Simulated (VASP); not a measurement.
Calculation: LDA (Ceperley-Alder, Perdew-Zunger), VASP's LDA PAW potentials (set 64) (plane waves; VASP). Each cell was relaxed at this level.

Problem. Which of these has an unstable (imaginary) mode at Γ?
A. WN2, P-6m2 (187)
B. SrTe, Fm-3m (225)
C. C, Cmme (67)
D. Bi, R-3m (166)

Solution. C, C, Cmme (67). Its optical Γ-point modes are 49i, 53, 128, 883, 887, 1554, 1568, 1604, 1614 cm⁻¹.
